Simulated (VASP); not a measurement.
Input:

```
MnSb
1.0
    3.79329     0.00000     0.00000
   -1.89664     3.28509     0.00000
    0.00000     0.00000    12.79714
Mn Sb
4 4
Direct
  0.33333   0.66667   0.12500
  0.66667   0.33333   0.62500
  0.66667   0.33333   0.87500
  0.33333   0.66667   0.37500
  0.00000   0.00000   0.00000
  0.00000   0.00000   0.50000
  0.33333   0.66667   0.75000
  0.66667   0.33333   0.25000
```
Starting moments (μB, in the order of the record's atoms Mn Mn Mn Mn Sb Sb Sb Sb): 4.0 4.0 4.0 4.0 0.0 0.0 0.0 0.0.

The numbers are results of LDA (Ceperley-Alder, Perdew-Zunger), VASP's LDA PAW potentials (set 64) (plane waves; VASP 6.6.1), not measurements. Run with 300 eV cut-off, 5×5×2 Γ-centred mesh, first-order Methfessel-Paxton smearing of 0.14 eV, potentials Mn_pv Sb.

At this cut-off the stress carries a Pulay error, which pulls relaxed volumes low. The moments were started parallel, and other spin orders were not tried in this run. Unless said otherwise, spin-orbit coupling is left out, though it shifts the bands of the heavy elements here.

Question: Predict the cell moment, energy per atom (σ→0), pressure, largest force, band gap (on the k-mesh) with the smallest direct gap where there is one.

Answer: 
```yaml
band gap (on the k-mesh): none (metal, semimetal or under 0.01 eV)
cell_moment: 12.77 μB
energy per atom (σ→0): -7.121 eV/atom
pressure: -5.69 GPa
largest_force: 0.278 eV/Å
```

Question: Give the moment on each site (PAW-sphere projection).

Answer: 
```
site  moment (μB)
----  -----------
Mn1          3.16
Mn2          3.16
Mn3          3.16
Mn4          3.16
Sb5         -0.07
Sb6         -0.07
Sb7         -0.10
Sb8         -0.10
```

Total energies compare only between runs with the same potentials, cut-off and functional.

The structure was generated: MnSb was put into an ordered model structure, which need not be its known phase. The cell was not relaxed at this level. The k-mesh is coarse (spacing up to 0.38 per Å, 2π included), so the numbers may not be converged in it.
